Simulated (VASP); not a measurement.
Output of a VASP run:

File OUTCAR:
```
 ion  position               nearest neighbor table
   1  0.000  0.000  0.000-   2 2.71   3 2.71   2 2.71   3 2.71   2 2.71   3 2.71
   2  0.667  0.333  0.769-   1 2.71   1 2.71   1 2.71
   3  0.333  0.667  0.231-   1 2.71   1 2.71   1 2.71
  LATTYP: Found a hexagonal cell.
 ALAT       =     3.8083917373
 C/A-ratio  =     1.7952496127
 Subroutine PRICEL returns:
 Original cell was already a primitive cell.
 Subroutine GETGRP returns: Found 12 space group operations
The static configuration has the point symmetry D_3d.
The dynamic configuration has the point symmetry D_3d.
 Subroutine INISYM returns: Found 12 space group operations
 Subroutine IBZKPT returns following result:
 Found     17 irreducible k-points:

 Following reciprocal coordinates:
            Coordinates               Weight
  0.000000  0.000000  0.000000      1.000000
  0.166667  0.000000  0.000000      6.000000
  0.333333  0.000000  0.000000      6.000000
  0.500000  0.000000  0.000000      3.000000
  0.166667  0.166667  0.000000      6.000000
  0.333333  0.166667  0.000000     12.000000
  0.333333  0.333333  0.000000      2.000000
  0.000000  0.000000  0.333333      2.000000
  0.166667  0.000000  0.333333      6.000000
  0.000000  0.166667  0.333333      6.000000
  0.333333  0.000000  0.333333      6.000000
  0.000000  0.333333  0.333333      6.000000
  0.500000  0.000000  0.333333      6.000000
  0.166667  0.166667  0.333333     12.000000
  0.333333  0.166667  0.333333     12.000000
 -0.166667  0.500000  0.333333     12.000000
  0.333333  0.333333  0.333333      4.000000
   k-points           NKPTS =     17   k-points in BZ     NKDIM =     17   number of bands    NBANDS=     16
   number of dos      NEDOS =    301   number of ions     NIONS =      3
   total plane-waves  NPLWV =  39200
   dimension x,y,z NGX =    28 NGY =   28 NGZ =   50
   dimension x,y,z NGXF=    56 NGYF=   56 NGZF=  100
   ions per type =               1   2
   PREC   = accura    normal or accurate (medium, high low for compatibility)
   ISTART =      0    job   : 0-new  1-cont  2-samecut
   ICHARG =      2    charge: 1-file 2-atom 10-const
   ISPIN  =      1    spin polarized calculation?
   LNONCOLLINEAR =      F non collinear calculations
   LSORBIT =      F    spin-orbit coupling
   INIWAV =      1    electr: 0-lowe 1-rand  2-diag
   ENCUT  =  480.0 eV  35.28 Ry    5.94 a.u.   6.80  6.80 12.21*2*pi/ulx,y,z
   NELM   =    100;   NELMIN=  2; NELMDL= -5     # of ELM steps
   EDIFF  = 0.1E-05   stopping-criterion for ELM
   LREAL  =      F    real-space projection
   NLSPLINE    = F    spline interpolate recip. space projectors
   LMAXMIX     =    4 max onsite mixed and CHGCAR
   VOSKOWN=      0    Vosko Wilk Nusair interpolation
   EDIFFG = -.2E-01   stopping-criterion for IOM
   NSW    =     60    number of steps for IOM
   NBLOCK =      1;   KBLOCK =     60    inner block; outer block
   IBRION =      2    ionic relax: 0-MD 1-quasi-New 2-CG
   NFREE  =      1    steps in history (QN), initial steepest desc. (CG)
   ISIF   =      3    stress and relaxation
   ISYM   =      2    0-nonsym 1-usesym 2-fastsym
   TEIN   =    0.0    initial temperature
   TEBEG  =    0.0;   TEEND  =   0.0 temperature during run
   SMASS  =  -3.00    Nose mass-parameter (am)
   PSTRESS=    0.0 pullay stress
   NELECT =      24.0000    total number of electrons
   EFERMI =   0.00;   METHOD = LEGACY
   ISMEAR =     0;   SIGMA  =   0.05  broadening in eV -4-tet -1-fermi 0-gaus
   IALGO  =     38    algorithm
   LDIAG  =      T    sub-space diagonalisation (order eigenvalues)
   IMIX   =      4    mixing-type and parameters
     AMIX     =   0.40;   BMIX     =  1.00
     AMIX_MAG =   1.60;   BMIX_MAG =  1.00
     AMIN     =   0.10
   GGA     = PE    functional components
   VOSKOWN =     0    Vosko Wilk Nusair interpolation
   LHFCALC =     F    Hartree Fock is set to
   LHFONE  =     F    Hartree Fock one center treatment
   AEXX    =    0.0000 exact exchange contribution
...
```

File OSZICAR:
```
       N       E                     dE             d eps       ncg     rms          rms(c)
DAV:   1     0.171170541534E+03    0.17117E+03   -0.10900E+04   544   0.125E+03
DAV:   2    -0.112722083938E+02   -0.18244E+03   -0.18017E+03   712   0.296E+02
DAV:   3    -0.207871722118E+02   -0.95150E+01   -0.94998E+01   888   0.651E+01
DAV:   4    -0.212960454905E+02   -0.50887E+00   -0.50873E+00   832   0.104E+01
DAV:   5    -0.213000801486E+02   -0.40347E-02   -0.40345E-02   816   0.111E+00    0.131E+01
DAV:   6    -0.196400914944E+02    0.16600E+01   -0.79318E+00   640   0.146E+01    0.531E+00
DAV:   7    -0.195856116217E+02    0.54480E-01   -0.50174E-01   728   0.426E+00    0.247E+00
DAV:   8    -0.195826988155E+02    0.29128E-02   -0.94381E-02   712   0.192E+00    0.506E-01
DAV:   9    -0.195844423264E+02   -0.17435E-02   -0.89930E-03   824   0.709E-01    0.235E-01
DAV:  10    -0.195847395987E+02   -0.29727E-03   -0.13173E-03   640   0.282E-01    0.709E-02
DAV:  11    -0.195847671795E+02   -0.27581E-04   -0.88091E-05   768   0.660E-02    0.253E-02
DAV:  12    -0.195847903444E+02   -0.23165E-04   -0.52556E-05   608   0.456E-02    0.988E-03
DAV:  13    -0.195847949783E+02   -0.46339E-05   -0.48685E-06   760   0.137E-02    0.384E-03
DAV:  14    -0.195847952159E+02   -0.23758E-06   -0.15009E-06   512   0.770E-03
   1 F= -.19584795E+02 E0= -.19584795E+02  d E =-.195848E+02
```

### OUTCAR
```
------------------------ aborting loop because EDIFF is reached ----------------------------------------
  FORCE on cell =-STRESS in cart. coord.  units (eV):
  Direction    XX          YY          ZZ          XY          YZ          ZX
  --------------------------------------------------------------------------------------
  Total       -0.0101549     -0.0101549      0.0119921      0.0000000      0.0000000      0.0000000
  in kB       -0.1894542     -0.1894542      0.2237315      0.0000000      0.0000000      0.0000000
  external PRESSURE =      -0.0517256 kB  Pullay stress =       0.0000000 kB
  volume of cell :       85.88
      direct lattice vectors                 reciprocal lattice vectors
     3.808391737  0.000000000  0.000000000     0.262578030  0.151599483  0.000000000
    -1.904195869  3.298164274  0.000000000     0.000000000  0.303198967  0.000000000
     0.000000000  0.000000000  6.837013791     0.000000000  0.000000000  0.146262686
  FREE ENERGIE OF THE ION-ELECTRON SYSTEM (eV)
  ---------------------------------------------------
  free  energy   TOTEN  =       -19.5847952159 eV

  energy  without entropy=      -19.5847952159  energy(sigma->0) =      -19.58479522

 reached required accuracy - stopping structural energy minimisation
```
(Selected blocks of OUTCAR.)

**POSCAR**
```
ZrSe2
1
    3.8083917373     0.0000000000    -0.0000000000
   -1.9041958687     3.2981642737     0.0000000000
    0.0000000000     0.0000000000     6.8370137914
Zr Se
1 2
Direct
  0.0000000000   0.0000000000   0.0000000000
  0.6666670000   0.3333330000   0.7690782118
  0.3333330000   0.6666670000   0.2309217882
```

### Question
Write an INCAR and KPOINTS that could have produced this output.

### Answer
One answer among several that fit: the input of the run itself, PBE GGA, plane waves, VASP's PBE PAW potentials (set 64).

INCAR:
```
ALGO = Normal
EDIFF = 1E-6
EDIFFG = -0.02
ENCUT = 480
GGA = PE
IBRION = 2
ISIF = 3
ISMEAR = 0
LASPH = .TRUE.
LCHARG = .FALSE.
LMAXMIX = 4
LREAL = .FALSE.
LWAVE = .FALSE.
NELM = 100
NSW = 60
PREC = Accurate
SIGMA = 0.05
SYSTEM = ZrSe2
```

KPOINTS:
```
Automatic mesh
0
G
6 6 3
```

POTCAR, in this order: Zr_sv Se (PBE.64 set). Program: vasp_std.

Without a dispersion term in the relaxation, distances and binding between the weakly bound layers, chains or molecules are unreliable, and so is what depends on them.

The structure comes from a computed database's ZrSe2 entry (P-3m1); how it stands against other phases isn't given here. It was relaxed first, which changed the volume by +7 %. The start is the result of an earlier pass.
